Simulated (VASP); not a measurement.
Computed with PBE GGA with D3 dispersion (zero damping), VASP's PBE PAW potentials (set 64) (plane waves; VASP).

The input files of a VASP run:

### KPOINTS
```
Automatic mesh
0
Gamma
13 13 11
0 0 0
```

**INCAR**
```
LREAL=F   ! projection in real space or not
ISIF=2   ! forces and stress, cell fixed
LASPH=T
ISMEAR=-5
NEDOS=601   ! DOS grid
ALGO=Normal
PREC=Accurate
LWAVE=F
LEFG=T
LORBIT=11   ! lm-projected
IVDW=11   ! D3, zero damping
ENCUT=520   ! plane-wave cut-off (eV)
LCHARG=T
SYSTEM=AlB2
GGA=PE   ! PBE
NELM=100   ! most electronic steps
EDIFF=1E-7   ! SCF stop (eV)
```

### POSCAR
```
AlB2
3.2724340
  0.4576613183  -0.7926925158   0.0000000000
  0.4576613183   0.7926925158   0.0000000000
  0.0000000000   0.0000000000   0.9999998787
Al B
1 2
Direct
  0.0000000000   0.0000000000   1.0000000000
  0.3333330000   0.6666670000   0.5000000000
  0.6666670000   0.3333330000   0.5000000000
```

POTCAR, in this order: Al B (PBE.64 set). Program: vasp_std.

For a metal the tetrahedron method with Blöchl corrections gives inexact stress and forces.

Question: Estimate the energy per atom (σ→0), dispersion energy, band gap (on the k-mesh).

Answer: 
```json
{
  "energy per atom (σ→0)": "-570.2 kJ/mol of atoms",
  "dispersion_energy": "-0.448 eV",
  "band gap (on the k-mesh)": "none (metal, semimetal or under 0.01 eV)"
}
```

OSZICAR:
```
...
DAV:   6    -0.174771701747E+02    0.13829E+01   -0.30679E+00  2304   0.103E+01    0.259E+00
DAV:   7    -0.172846387984E+02    0.19253E+00   -0.96965E-01  2728   0.582E+00    0.905E-01
DAV:   8    -0.172819851053E+02    0.26537E-02   -0.13873E-02  2272   0.132E+00    0.177E-01
DAV:   9    -0.172819503396E+02    0.34766E-04   -0.11443E-03  2984   0.218E-01    0.673E-02
DAV:  10    -0.172819350363E+02    0.15303E-04   -0.29164E-05  2640   0.472E-02    0.197E-02
DAV:  11    -0.172819330358E+02    0.20006E-05   -0.17839E-06  2872   0.128E-02    0.476E-03
DAV:  12    -0.172819329824E+02    0.53359E-07   -0.20302E-08  1968   0.151E-03
   1 F= -.17730292E+02 E0= -.17730292E+02  d E =0.000000E+00
```

The compound is AlB2 in the AlB2 type structure. It was relaxed first. The electron count is odd and the run is not spin-polarised, which forces a metal.
